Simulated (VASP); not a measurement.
```
EuS
1.0
    0.00000     2.96554     2.96554
    2.96554     0.00000     2.96554
    2.96554     2.96554     0.00000
Eu S
1 1
Cartesian
  0.00000   0.00000   0.00000
  2.96554   2.96554   2.96554
```

Level of theory: PW91 GGA, VASP's PBE PAW potentials (set 64) (plane waves; VASP). Settings: 520 eV cut-off, 8×8×8 Γ-centred mesh, Gaussian smearing of 0.050 eV, potentials Eu_2 S.

The 4f electrons are frozen in the core of the lanthanide potential, so 4f levels, which can set the real gap, and their magnetism are missing.

Q: Give the stress tensor in GPa (positive for a compressed cell).

A: 
```
-1.62   0.00   0.00
 0.00  -1.62   0.00
 0.00   0.00  -1.62
```
The pressure is its mean diagonal, -1.62 GPa.

The compound is EuS in the rock salt structure. This cell is one point of a volume scan, at 1.03 of the reference volume.
